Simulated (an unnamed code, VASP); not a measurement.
**Lu4Te2W (Lu/WTe2/Lu): VASP beside the unnamed code**

Wanted: the spread between two codes on one cell, functional and k mesh. The structure shown is the end of the VASP relaxation below.

Calculated with the unnamed code; plane waves, with VASP 6.6.1 beside it; single point at PBE.

In doubt: too few empty bands were carried, so the values of those runs are not to be relied on.

## (1) Set-up

The cell holds 14 atoms: 8 Lu, 4 Te and 2 W. Cell: a = 3.520 Å, b = 3.520 Å, c = 48.830 Å, α = 90.0°, β = 90.0°, γ = 120.0°. It derives from  (Lu/WTe2/Lu). Vacuum lies along c.

## (2) VASP: relaxation, PBE

This run makes the geometry at which the two programs are then compared.

Lines of VASP's logs that name or quote its potential files are left out.

INCAR

```
SYSTEM = Lu4Te2W
PREC = Normal
ENCUT = 300
EDIFF = 1E-05
NELM = 120
ISMEAR = -1
SIGMA = 0.1
LREAL = Auto
ALGO = Fast
GGA = PE
NBANDS = 146
LORBIT = 11
LWAVE = .FALSE.
LCHARG = .FALSE.
KPAR = 4
IBRION = 1
NSW = 60
ISIF = 2
EDIFFG = -0.03
POTIM = 0.3
MAXMIX = 40
IDIPOL = 3
LDIPOL = .TRUE.
DIPOL = 0.5 0.5 0.5
```

POSCAR

```
Lu4Te2W
1.0
    3.5200000000      0.0000000000      0.0000000000
   -1.7600000000      3.0484094213      0.0000000000
    0.0000000000      0.0000000000     48.8300000000
Lu Te W
8 4 2
Direct
    0.3333333300      0.6666666700      0.1571978690
    0.0000000000      0.0000000000      0.2123958555
    0.3333333300      0.6666666700      0.2688255735
    0.0000000000      0.0000000000      0.3243823548
    0.6666666700      0.3333333300      0.6755876826
    0.0000000000      0.0000000000      0.7312619408
    0.6666666700      0.3333333300      0.7877682702
    0.0000000000      0.0000000000      0.8429447796
    0.0000000000      0.0000000000      0.3885139562
    0.0000000000      0.0000000000      0.4633250705
    0.6666666700      0.3333333300      0.5365342645
    0.6666666700      0.3333333300      0.6113852631
    0.6666666700      0.3333333300      0.4261001485
    0.3333333300      0.6666666700      0.5737769712
```

KPOINTS

```
Automatic mesh
0
Gamma
9 9 1
0 0 0
```

The projector-augmented-wave data sets are Lu, Te and W (PBE family, release 64).

Run with:

```sh
> mpirun -np 4 vasp_std
```

Numbers of over 12 decimals in the logs are rounded to 6 here.

Output:

```text
[banner, memory and clock lines left out]
running    4 mpi-ranks, on    1 nodes
 distrk:  each k-point on    1 cores,    4 groups
 distr:  one band on    1 cores,    1 groups

 POSCAR found type information on POSCAR LuTeW
 POSCAR found :  3 types and      14 ions
 LDA part: xc-table for (Slater+PW92), standard interpolation
 POSCAR, INCAR and KPOINTS ok, starting setup
 FFT: planning ... GRIDC
 FFT: planning ... GRID_SOFT
 FFT: planning ... GRID
 WAVECAR not read
 entering main loop
       N       E                     dE             d eps       ncg     rms          rms(c)
DAV:   1     0.352830642672E+04    0.35283E+04   -0.41941E+04  4616   0.351E+03
DAV:   2     0.818533929673E+03   -0.27098E+04   -0.24278E+04  4056   0.101E+03
DAV:   3     0.513885394375E+02   -0.76715E+03   -0.73204E+03  3728   0.277E+02
DAV:   4    -0.612879865972E+02   -0.11268E+03   -0.10602E+03  4286   0.924E+01
DAV:   5    -0.775436343159E+02   -0.16256E+02   -0.15964E+02  4936   0.289E+01    0.314E+01
RMM:   6    -0.162264593418E+03   -0.84721E+02   -0.81907E+01  6044   0.148E+01    0.368E+01
RMM:   7    -0.186748707347E+03   -0.24484E+02   -0.52569E+01  6159   0.131E+01    0.284E+01
RMM:   8    -0.190337934169E+04   -0.17166E+04   -0.91025E+01  6375   0.519E+01    0.155E+02
RMM:   9    -0.119205603069E+04    0.71132E+03   -0.12389E+02  6326   0.310E+01    0.134E+02
RMM:  10    -0.844368019660E+03    0.34769E+03   -0.80828E+01  6385   0.210E+01    0.129E+02
RMM:  11    -0.315390425347E+03    0.52898E+03   -0.25333E+01  6474   0.115E+01    0.111E+02
RMM:  12    -0.416551398009E+03   -0.10116E+03   -0.50447E+01  6296   0.219E+01    0.154E+02
RMM:  13    -0.383884203026E+03    0.32667E+02   -0.33499E+01  6278   0.131E+01    0.153E+02
RMM:  14    -0.407786977201E+03   -0.23903E+02   -0.28959E+01  6285   0.131E+01    0.152E+02
[...]
RMM:  98    -0.736715852269E+02    0.13286E+00   -0.35321E-01  6025   0.997E-01    0.257E+00
RMM:  99    -0.733849119049E+02    0.28667E+00   -0.21559E-01  5983   0.989E-01    0.173E+00
RMM: 100    -0.733479402116E+02    0.36972E-01   -0.16394E-01  5943   0.861E-01    0.157E+00
RMM: 101    -0.734366736522E+02   -0.88733E-01   -0.20265E-01  5919   0.976E-01    0.198E+00
RMM: 102    -0.732569551609E+02    0.17972E+00   -0.10637E-01  5955   0.591E-01    0.103E+00
RMM: 103    -0.732615177891E+02   -0.45626E-02   -0.55140E-02  5940   0.421E-01    0.966E-01
RMM: 104    -0.732498794793E+02    0.11638E-01   -0.26464E-02  5837   0.307E-01    0.841E-01
RMM: 105    -0.732255321516E+02    0.24347E-01   -0.19870E-02  5889   0.248E-01    0.513E-01
WARNING in EDDRMM: call to ZHEGV failed, returncode =   8  4     95
RMM: 106    -0.732247873490E+02    0.74480E-03   -0.18212E-02  5807   0.265E-01    0.485E-01
RMM: 107    -0.732179771129E+02    0.68102E-02   -0.15824E-02  5922   0.251E-01    0.341E-01
RMM: 108    -0.732193988091E+02   -0.14217E-02   -0.77098E-03  5875   0.168E-01    0.372E-01
RMM: 109    -0.732184561603E+02    0.94265E-03   -0.56194E-03  5629   0.129E-01    0.342E-01
RMM: 110    -0.732171244449E+02    0.13317E-02   -0.46897E-03  5335   0.119E-01    0.306E-01
RMM: 111    -0.732140799094E+02    0.30445E-02   -0.46363E-03  5204   0.131E-01    0.227E-01
RMM: 112    -0.732130770333E+02    0.10029E-02   -0.37419E-03  4930   0.113E-01    0.200E-01
RMM: 113    -0.732116233265E+02    0.14537E-02   -0.37909E-03  4800   0.117E-01    0.150E-01
RMM: 114    -0.732112835192E+02    0.33981E-03   -0.26687E-03  4685   0.921E-02    0.120E-01
RMM: 115    -0.732110311171E+02    0.25240E-03   -0.22112E-03  4341   0.837E-02    0.975E-02
WARNING in EDDRMM: call to ZHEGV failed, returncode =   8  4     99
RMM: 116    -0.732107735853E+02    0.25753E-03   -0.20021E-03  4174   0.812E-02    0.690E-02
RMM: 117    -0.732106137372E+02    0.15985E-03   -0.18125E-03  4142   0.802E-02    0.417E-02
RMM: 118    -0.732106738442E+02   -0.60107E-04   -0.12487E-03  3986   0.604E-02    0.277E-02
RMM: 119    -0.732107203058E+02   -0.46462E-04   -0.11049E-03  3954   0.609E-02    0.159E-02
RMM: 120    -0.732107948087E+02   -0.74503E-04   -0.88915E-04  3808   0.523E-02
|                                                                             |
|           W    W    AA    RRRRR   N    N  II  N    N   GGGG   !!!           |
|           W    W   A  A   R    R  NN   N  II  NN   N  G    G  !!!           |
|           W    W  A    A  R    R  N N  N  II  N N  N  G       !!!           |
|           W WW W  AAAAAA  RRRRR   N  N N  II  N  N N  G  GGG   !            |
|           WW  WW  A    A  R   R   N   NN  II  N   NN  G    G                |
|           W    W  A    A  R    R  N    N  II  N    N   GGGG   !!!           |
|                                                                             |
|     The electronic self-consistency was not achieved in the given           |
|     number of steps (NELM). The forces and other quantities evaluated       |
|     might not be reliable so examine the results carefully. If you find     |
|     spurious results, we suggest increasing NELM, if you were close to      |
|     convergence or switching to a different ALGO or adjusting the           |
|     density mixing parameters otherwise.                                    |
|                                                                             |

   1 F= -.73210795E+02 E0= -.72918985E+02  d E =-.732108E+02
 BRION: g(F)=  0.188E-03 g(S)=  0.000E+00
 bond charge predicted
       N       E                     dE             d eps       ncg     rms          rms(c)
DAV:   1    -0.732114036899E+02   -0.68338E-03   -0.15285E-02  4144   0.252E-01    0.549E-02
RMM:   2    -0.732117948967E+02   -0.39121E-03   -0.16555E-03  4598   0.133E-01    0.626E-02
WARNING in EDDRMM: call to ZHEGV failed, returncode =   6  3     71
RMM:   3    -0.732116711800E+02    0.12372E-03   -0.33835E-04  4475   0.476E-02    0.457E-02
RMM:   4    -0.732117531709E+02   -0.81991E-04   -0.18904E-04  3814   0.351E-02    0.495E-02
RMM:   5    -0.732116328880E+02    0.12028E-03   -0.15367E-04  3366   0.318E-02    0.351E-02
RMM:   6    -0.732116455098E+02   -0.12622E-04   -0.52030E-05  2901   0.156E-02    0.338E-02
RMM:   7    -0.732115711322E+02    0.74378E-04   -0.23163E-04  3050   0.343E-02    0.177E-02
RMM:   8    -0.732115730337E+02   -0.19015E-05   -0.43249E-05  2863   0.134E-02
   2 F= -.73211573E+02 E0= -.72919824E+02  d E =-.778225E-03
 BRION: g(F)=  0.894E-04 g(S)=  0.000E+00 retain N=  1 mean eig= 1.57
 eig:   1.570
 reached required accuracy - stopping structural energy minimisation
```

OUTCAR, selected parts (step 2):

```text
ion  position               nearest neighbor table
   1  0.333  0.667  0.157-   2 3.38   2 3.38   2 3.38
   2  0.000  0.000  0.212-   1 3.38   1 3.38   1 3.38   3 3.42   3 3.42   3 3.42
   3  0.333  0.667  0.269-   4 3.39   4 3.39   4 3.39   2 3.42   2 3.42   2 3.42
   4  0.000  0.000  0.324-   9 3.13   3 3.39   3 3.39   3 3.39
   5  0.667  0.333  0.676-  12 3.14   6 3.39   6 3.39   6 3.39
   6  0.000  0.000  0.731-   5 3.39   5 3.39   5 3.39   7 3.43   7 3.43   7 3.43
   7  0.667  0.333  0.788-   8 3.37   8 3.37   8 3.37   6 3.43   6 3.43   6 3.43
   8  0.000  0.000  0.843-   7 3.37   7 3.37   7 3.37
   9  0.000  0.000  0.389-  13 2.74  13 2.74  13 2.74   4 3.13  10 3.65
  10  0.000  0.000  0.463-  13 2.73  13 2.73  13 2.73   9 3.65
  11  0.667  0.333  0.537-  14 2.73  14 2.73  14 2.73  12 3.65
  12  0.667  0.333  0.611-  14 2.74  14 2.74  14 2.74   5 3.14  11 3.65
  13  0.667  0.333  0.426-  10 2.73  10 2.73  10 2.73   9 2.74   9 2.74   9 2.74
  14  0.333  0.667  0.574-  11 2.73  11 2.73  11 2.73  12 2.74  12 2.74  12 2.74

  LATTYP: Found a hexagonal cell.
 ALAT       =     3.5200000000
 C/A-ratio  =    13.8721590909

 Subroutine GETGRP returns: Found  6 space group operations
 (whereof  6 operations were pure point group operations)

The static configuration has the point symmetry C_3v.

 Found     12 irreducible k-points:

   k-points           NKPTS =     12   k-points in BZ     NKDIM =     12   number of bands    NBANDS=    146

   dimension x,y,z NGX =    16 NGY =   16 NGZ =  210
   dimension x,y,z NGXF=    32 NGYF=   32 NGZF=  420

   ENCUT  =  300.0 eV  22.05 Ry    4.70 a.u.   4.97  4.97 68.96*2*pi/ulx,y,z

   NELECT =     236.0000    total number of electrons

 k-points in reciprocal lattice and weights: Automatic mesh
   0.00000000  0.00000000  0.00000000       0.012
   0.11111111  0.00000000  0.00000000       0.074
   0.22222222  0.00000000  0.00000000       0.074
   0.33333333  0.00000000  0.00000000       0.074
   0.44444444  0.00000000  0.00000000       0.074
   0.11111111  0.11111111  0.00000000       0.074
   0.22222222  0.11111111  0.00000000       0.148
   0.33333333  0.11111111  0.00000000       0.148
   0.44444444  0.11111111  0.00000000       0.074
   0.22222222  0.22222222  0.00000000       0.074
   0.33333333  0.22222222  0.00000000       0.148
   0.33333333  0.33333333  0.00000000       0.025

 dipolmoment           0.000000      0.000000      0.000017 electrons x Angstroem

 average (electrostatic) potential at core
       1 -35.8188       2 -35.1769       3 -35.2262       4 -35.6245       5 -35.6281
       6 -35.2326       7 -35.1764       8 -35.8151       9 -92.8089      10 -92.5930
      11 -92.5866      12 -92.8045      13 -43.9163      14 -43.9151

 E-fermi :   2.4698

 k-point     1 :       0.0000    0.0000    0.0000
  band No.  band energies     occupation
    ...
    110       0.7946      2.00000
    111       0.7946      2.00000
    112       0.8068      2.00000
    113       0.8068      2.00000
    114       1.5005      1.99988
    115       2.5819      0.49178
    116       2.5827      0.48854
    117       3.2365      0.00094
    118       3.2401      0.00090
    119       4.5306      0.00000
    ...

 k-point     2 :       0.1111    0.0000    0.0000
  band No.  band energies     occupation
    ...
    110       0.5537      2.00000
    111       0.6210      2.00000
    112       0.6595      2.00000
    113       0.8013      2.00000
    114       1.4560      1.99992
    115       2.6087      0.39900
    116       2.6096      0.39620
    117       3.0277      0.00752
    118       3.0348      0.00701
    119       3.7091      0.00001
    ...

 k-point     3 :       0.2222    0.0000    0.0000
  band No.  band energies     occupation
    ...
    113       0.8938      2.00000
    114       0.9786      2.00000
    115       2.4776      0.96110
    116       2.4798      0.95011
    117       2.5681      0.54461
    118       2.6066      0.40581
    119       2.8520      0.04281
    120       2.9173      0.02253
    121       3.2821      0.00059
    122       3.3470      0.00031
    ...

  Total       -1.0660485     -1.0660485      0.3044551     -0.0000000     -0.0000000      0.0000000
  in kB       -3.2597543     -3.2597543      0.9309602     -0.0000000     -0.0000000      0.0000000
  external PRESSURE =      -1.8628495 kB  Pullay stress =       0.0000000 kB

  energy-cutoff  :      300.00
  volume of cell :      523.97
      direct lattice vectors                 reciprocal lattice vectors
     3.520000000  0.000000000  0.000000000     0.284090909  0.164019963  0.000000000
    -1.760000000  3.048409421  0.000000000     0.000000000  0.328039926  0.000000000
     0.000000000  0.000000000 48.830000000     0.000000000  0.000000000  0.020479214

 POSITION                                       TOTAL-FORCE (eV/Angst)
 -----------------------------------------------------------------------------------
     -0.00000      2.03227      7.67574         0.000000     -0.000000     -0.002202
      0.00000     -0.00000     10.37141        -0.000000      0.000000     -0.005347
     -0.00000      2.03227     13.12627        -0.000000      0.000000     -0.011621
      0.00000     -0.00000     15.83948        -0.000000      0.000000     -0.007007
      1.76000      1.01614     32.98961        -0.000000     -0.000000      0.020403
      0.00000      0.00000     35.70808        -0.000000      0.000000      0.012702
      1.76000      1.01614     38.46671        -0.000000      0.000000      0.000275
      0.00000     -0.00000     41.16115        -0.000000      0.000000      0.005520
      0.00000     -0.00000     18.97008        -0.000000      0.000000     -0.029633
      0.00000     -0.00000     22.62455        -0.000000      0.000000     -0.007196
      1.76000      1.01614     26.19850         0.000000      0.000000      0.001652
      1.76000      1.01614     29.85486        -0.000000     -0.000000      0.025330
      1.76000      1.01614     20.80526         0.000000      0.000000     -0.019948
     -0.00000      2.03227     28.01829        -0.000000      0.000000      0.017070
 -----------------------------------------------------------------------------------
    total drift:                               -0.000006      0.000017     -0.008633

  FREE ENERGIE OF THE ION-ELECTRON SYSTEM (eV)
  ---------------------------------------------------
  free  energy   TOTEN  =       -73.2115730337 eV

  energy  without entropy=      -72.6280750804  energy(sigma->0) =      -72.91982406

 reached required accuracy - stopping structural energy minimisation

 vacuum level on the upper side and lower side of the slab         5.714         5.747

 total charge
# of ion       s       p       d       f       tot
--------------------------------------------------
    1        2.376   6.018   0.735  13.956  23.084
    2        2.346   6.050   0.774  13.951  23.121
    3        2.348   6.049   0.769  13.951  23.118
    4        2.351   6.032   0.757  13.957  23.097
    5        2.351   6.032   0.755  13.957  23.095
    6        2.348   6.049   0.768  13.951  23.116
    7        2.346   6.050   0.773  13.951  23.121
    8        2.376   6.018   0.734  13.956  23.083
    9        1.370   2.000   0.080   0.000   3.450
   10        1.383   1.986   0.069   0.000   3.439
   11        1.383   1.987   0.069   0.000   3.439
   12        1.370   2.000   0.079   0.000   3.449
   13        0.502   0.506   4.220   0.000   5.228
   14        0.502   0.505   4.219   0.000   5.226
--------------------------------------------------
tot         25.353  57.282  14.801 111.631 209.066

[... 3 further parts left out ...]
```

CONTCAR:

```
Lu4Te2W
   1.00000000000000
     3.5200000000000000    0.0000000000000000    0.0000000000000000
    -1.7600000000000000    3.0484094213000001    0.0000000000000000
     0.0000000000000000    0.0000000000000000   48.8299999999999983
  Lu              Te              W
     8     4     2
Direct
     0.3333333300000021    0.6666666699999979    0.1571931603747071
    -0.0000000000000000   -0.0000000000000000    0.2123983809258548
     0.3333333300000021    0.6666666699999979    0.2688156908877123
     0.0000000000000000   -0.0000000000000000    0.3243800251127365
     0.6666666699999979    0.3333333300000021    0.6756012174442840
     0.0000000000000000    0.0000000000000000    0.7312733417518601
     0.6666666699999979    0.3333333300000021    0.7877680279028025
     0.0000000000000000   -0.0000000000000000    0.8429479578250397
     0.0000000000000000   -0.0000000000000000    0.3884923109965289
     0.0000000000000000   -0.0000000000000000    0.4633330775347873
     0.6666666699999979    0.3333333300000021    0.5365247301484838
     0.6666666699999979    0.3333333300000021    0.6114041512650064
     0.6666666699999979    0.3333333300000021    0.4260754423683865
     0.3333333300000021    0.6666666699999979    0.5737924854618099
```

This run has no spin polarisation, so a moment on W, if there is one, isn't seen. The data set W keeps the semicore shell frozen, which is cheaper and a little less accurate. The run keeps the 6 symmetry operations of its start, so it cannot find a distortion of lower symmetry.

(Part 1 of 2 ends here.)

[Lines on the potential files, build, host, timing and source positions are cut from VASP's logs without a mark.]

[Logs are printed without paths, hosts, clocks, repeated set-up lines and the standing remarks that a program may print on its own settings, such as how far it seeks lower states.]

[Hosts, paths, dates, database ids (printed as entryN), source tags and the programs' standing remarks are cut or masked in the printed files.]

[The remark on too few empty bands rests on warnings of the unnamed-code runs; the VASP runs of these pairs gave none.]
